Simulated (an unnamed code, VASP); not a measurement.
# BN (4H polytype (invented)) in two plane-wave programs, part 2 of 2

Wanted: the spread between two codes on one cell, functional and k mesh. The cell is generated by rule, not measured, and may not be a known phase. The cell is taken from a series of runs on this material, whose earlier steps may have relaxed, scaled, displaced or heated it; both programs get it as it stands.

VASP 6.6.1 and the unnamed code.

So far: The structure; VASP: relaxation of cell and atoms, r2SCAN.

**3. The unnamed code: relaxation of cell and atoms, r2SCAN**

Level of this step: the unnamed code beside VASP: Kohn-Sham DFT, plane waves, r2SCAN (unnamed code).

The unnamed code runs on its PAW soft_1 files.

The same cell, functional, mesh and smearing now go to the unnamed code.

input.yaml

```yaml
crystal:
  lattice:
    - [2.55, 0.0, 0.0]
    - [-1.275, 2.208365, 0.0]
    - [0.0, 0.0, 8.328265]
  atoms:
    - { symbol: B, position: [0.666667, 0.333333, 0.0] }
    - { symbol: B, position: [0.0, 0.0, 0.25] }
    - { symbol: B, position: [0.333333, 0.666667, 0.5] }
    - { symbol: B, position: [0.0, 0.0, 0.75] }
    - { symbol: "N", position: [0.666667, 0.333333, 0.1875] }
    - { symbol: "N", position: [0.0, 0.0, 0.4375] }
    - { symbol: "N", position: [0.333333, 0.666667, 0.6875] }
    - { symbol: "N", position: [0.0, 0.0, 0.9375] }
kpoints:
  mp_grid: { grid: [9, 9, 4] }
hamiltonian:
  xc: r2scan
  pseudopotentials: { kind: paw, paw: { folder: soft_1 } }
scf:
  occupations: { method: gaussian, width: 0.02 }
output:
  forces: true
  stress: true
  eigenvalues: true
basis:
  ecutwfc: 600.0
relax:
  adjacent_minimum: "off"
  f_tol: 0.005
  max_steps: 80
  cell: { stress_tol: 0.05 }
```

Launch:

```
$ dft run input.yaml --threads 4 --pin off --max-ram 10240MiB --backend cpu --events-out ev --progress --plain --runs-dir out
```

Numbers of over 12 decimals in the logs are rounded to 6 here.

Log:

```text
Warning: the atoms were moved onto the symmetric positions of the space group found under crystal.symmetry.tolerance 1.0e-5 (fractional; no operation is sought that the atoms, as they stand in a round, miss by more than twice it, and no atom is moved by as much as it), and the run uses the moved positions. Before a round's move an operation carried an atom to 2.55e-6 Å from where it should land, the largest such dist [...]
Engine: dft, x86_64-unknown-linux-gnu
Pseudopotentials: kind: paw
Pseudopotential: B, paw, valence charge 3, recommended cutoff 500 eV (meta_gga), soft_1/B.paw
Pseudopotential: N, paw, valence charge 5, recommended cutoff 500 eV (meta_gga), soft_1/N.paw
Functional definition: r2SCAN
  parameter k0 = 0.174
  parameter k1 = 0.065
  parameter a1 = 4.9479
  exchange = r2scan_x(k0 = k0, k1 = k1, a1 = a1)
  correlation = r2scan_c
Crystal: 8 atoms, lattice volume = 46.899 Å³
Basis set: ecut = 600 eV, 1569 PW (Γ), exchange–correlation on 96×96×288 points (64 copies of the dense FFT grid, shifted against one another)
Bands: 24, of which v1, the nominal top of the filled ones, is band 16 counted from 1 (15 counted from 0)
Symmetry: 12 space group operations
Space group: P63mc (ITA 186), of the structure as read, at distance tolerance 3.6e-5 Å
k-points: 36 of 324 (time reversal used)
Non-local potential: B, projectors of the file, l = 0: 2, l = 1: 2, l = 2: 1
Non-local potential: N, projectors of the file, l = 0: 2, l = 1: 2, l = 2: 1
PAW form: soft (Blöchl's): semilocal exchange-correlation on the pseudo side does not see the compensation charge
PAW frozen core: B, regenerated for the run's functional (the file was generated under x = pbe(κ = 0.804, μ = 0.219515), c = pbe(β = 0.066725))
PAW frozen core: N, regenerated for the run's functional (the file was generated under x = pbe(κ = 0.804, μ = 0.219515), c = pbe(β = 0.066725))
PAW one-centre angular grid: B, 302 points (default); XC on 223 of its mesh's 2233 points in the sphere
PAW one-centre angular grid: N, 302 points (default); XC on 160 Gauss nodes
[...]
SCF iter   5: F=-2175.978291 eV  HF=-2175.978291 eV  |F-HF|=6.83e-8  |Δ(HF+E_count)|=   7.66e-8  Δρ=2.55e-5  dr2=9.02e-8  dr2_τ=1.12e-8  ethr=2.50e-9  ⟨swp⟩=5.5  Hψ=3711  notcnv=0
SCF 2 converged in 5 iterations: F = -2175.978291 eV  dr2 = 9.02e-8
  greatest PAW one-centre occupation: 0.801 electrons in one spin orbital (limit 2), on the N atom at site 5 (counted from 0), in its partial waves of l = 0
relax step   2: F+E_penalty+E_count = -2175.97829075 eV  Δ(F+E_penalty+E_count) = -5.400e-3 eV  max|allowed force component| = 1.711e-1 eV/Å  Δτ_max = 0.0049 Å  P = +0.517 GPa  Ω = 46.988 Å³  energy of the carried Pulay correction = -4.826e-5 eV  (5 SCF iters, dr2 threshold 8.00e-7 eV, accepted)
[...]
relax step   3: F+E_penalty+E_count = -2175.97936857 eV  Δ(F+E_penalty+E_count) = -1.078e-3 eV  max|allowed force component| = 8.649e-2 eV/Å  Δτ_max = 0.0019 Å  P = +0.207 GPa  Ω = 47.027 Å³  energy of the carried Pulay correction = -6.921e-5 eV  (4 SCF iters, dr2 threshold 8.00e-7 eV, accepted)
[...]
relax step   4: F+E_penalty+E_count = -2175.97970877 eV  Δ(F+E_penalty+E_count) = -3.402e-4 eV  max|allowed force component| = 2.285e-3 eV/Å  Δτ_max = 0.0019 Å  P = +0.002 GPa  Ω = 47.052 Å³  energy of the carried Pulay correction = -8.319e-5 eV  (4 SCF iters, dr2 threshold 5.24e-7 eV, accepted)
[...]
relax step   5: F+E_penalty+E_count = -2175.97980299 eV  Δ(F+E_penalty+E_count) = -9.422e-5 eV  max|allowed force component| = 2.365e-3 eV/Å  Δτ_max = 0.0000 Å  P = +0.003 GPa  Ω = 47.052 Å³  stress off target by 2.99e-3 GPa  SCF on the basis re-selected at this cell (its energy is not comparable with the rows above)  (5 SCF iters)
basis re-selected at this cell: Δ(F+E_penalty+E_count) = -9.422e-5 eV, ΔP = +0.000 GPa vs the last step (what re-selecting the basis moved, of the pressure what is left beyond the Pulay correction that the steps carried, after the strain that the cell walked since its last selection, with what the two solves' SCF thresholds leave and, on support functions, any second-order correction that the steps lacked; it is no m [...]
SCF converged after 5 iterations
Free energy (F): -2175.979803 eV
Harris-Foulkes:  -2175.979803 eV  (|F-HF|=0.00e0)
Internal energy: -2175.979803 eV  (E = F + TS)
E sigma→0 (E₀):  -2175.979803 eV
Fermi energy:    14.236421 eV
--- Per-component energies (eV) ---
  E_band       = 88.752894
  E_kinetic    = 736.890101
  E_local      = -635.845358  (includes V_loc(G=0)·N_el)
  E_nonlocal   = 166.433734
  E_hartree    = 198.665345
  E_xc         = -368.054755
  E_vxc        = -506.708628  (∫ρ·V_xc dr)
  E_paw        = -839.342904  (= ΣΔE_a)
  E_vpaw       = -96.982410  (= ΣTr[D̂ρ^β])
  E_aug_tail   = 0.000101  (compensation charges beyond the density's cutoff)
  E_vtau       = 27.634696  (kinetic-family band-sum trace: ∫τ·v_τ [+ j·A + Jᵃ·Aᵃ] dr)
  E_ewald      = -1434.534039
  E_core_change = -0.192028  (= ΣΔE_core)
  E_smearing   = -0.000000  (= −TS)
  E_closure    = 0.000000  (closes the sum)
  Σ components = -2175.979803   (vs F -2175.979803, Δ=0.00e0)
--- Forces (eV/Å), atoms counted from 1 ---
  atom   1  B      0.00000000     0.00000000    -0.00071977
  atom   2  B      0.00000000    -0.00000000     0.00235408
  atom   3  B      0.00000000    -0.00000000    -0.00071977
  atom   4  B     -0.00000000     0.00000000     0.00235408
  atom   5  N     -0.00000000    -0.00000000    -0.00003839
  atom   6  N     -0.00000000     0.00000000    -0.00163764
  atom   7  N     -0.00000000     0.00000000    -0.00003839
  atom   8  N     -0.00000000    -0.00000000    -0.00163764
  max |Σ_I F_I| component: 8.35e-5 eV/Å
--- Stress (GPa, compression-positive) ---
        0.002987      -0.000000      -0.000000
       -0.000000       0.002987       0.000000
       -0.000000       0.000000       0.001617
  P = ⅓ Tr σ = 0.0025 GPa (0.025 kbar)
--- Band table (eV; the first three rows and the last of 36) ---
  k-point 0: bands = [... 12 lower, 10.0002, 11.0094, 11.1408, 11.1408, 20.4872, 20.4872, 20.6370, 21.1754, ... 4 higher]
  k-point 1: bands = [... 12 lower, 10.3638, 10.4567, 11.0352, 11.0352, 20.6239, 20.6239, 20.8335, 21.1671, ... 4 higher]
  k-point 2: bands = [... 12 lower, 10.7509, 10.7509, 10.7509, 10.7509, 20.9799, 20.9799, 20.9799, 20.9799, ... 4 higher]
  k-point 35: bands = [... 12 lower, 6.9891, 6.9891, 7.1950, 7.1950, 18.5654, 18.5654, 23.1370, 23.1370, ... 4 higher]
--- Relaxed structure (4 steps of the walk, 4 accepted, 1 SCFs on fresh bases) ---
  F+E_penalty+E_count = -2175.97980299 eV   max|allowed force component| = 2.365e-3 eV/Å   (the final SCF, on the basis selected at the relaxed cell)
  cell:  # Å, volume = 47.0523 Å³
    - [2.547306, 0, 1.6381993638510904e-18]
    - [-1.273653, 2.206032, -8.190996819255451e-19]
    - [5.350336370321221e-18, 0, 8.373128]
  atoms:
    - { symbol: B, position: [0.666667, 0.333333, -0.000313511] }
    - { symbol: B, position: [1.8552368115047724e-19, 0, 0.250384] }
    - { symbol: B, position: [0.333333, 0.666667, 0.499686] }
    - { symbol: B, position: [1.8552368115047108e-19, 0, 0.750384] }
    - { symbol: N, position: [0.666667, 0.333333, 0.187935] }
    - { symbol: N, position: [-2.444748082314377e-19, 0, 0.436994] }
    - { symbol: N, position: [0.333333, 0.666667, 0.687935] }
    - { symbol: N, position: [-2.4447480823143705e-19, 0, 0.936994] }
```

Wall time 82 s (4 threads of Intel Xeon at 2.50GHz (Skylake/Cascade Lake), shared host); peak memory 0.52 GiB.

**4. Side by side**

Known differences besides the potentials themselves: VASP keeps PBE cores, the unnamed code makes them for the functional; the cutoff is 600 eV in the unnamed code and 660 eV in VASP; the unnamed code adds a Pulay correction to the stress that steers its cell, VASP none. Total energies have different zeros and are not compared.

Compared:

```
                                         quantity  unnamed  VASP  difference
                                      volume (Å³)   47.05  47.23     -0.38 %
edge a after relaxation, in the typed setting (Å)   2.547  2.551     -0.13 %
edge c after relaxation, in the typed setting (Å)   8.373  8.384     -0.13 %
```

**5. Results**

```json
{
 "difference in volume (relaxation of cell and atoms, r2SCAN)": "-0.38 %"
}
```

In words: The difference in volume is -0.38 % (relaxation of cell and atoms, r2SCAN), within the 1.2 % picked in this series as the mark of a large difference, as far as the stopping tolerances let one tell. Such differences can come from data sets, numerical settings and the points named under the comparisons, not from the functional's error against experiment.

[Lines on the potential files, build, host, timing and source positions are cut from VASP's logs without a mark.]

[Logs are printed without paths, hosts, clocks, repeated set-up lines and the standing remarks that a program may print on its own settings, such as how far it seeks lower states.]

[Hosts, paths, dates, database ids (printed as entryN), source tags and the programs' standing remarks are cut or masked in the printed files.]

[VASP runs that did not converge can be left out without a line of their own.]
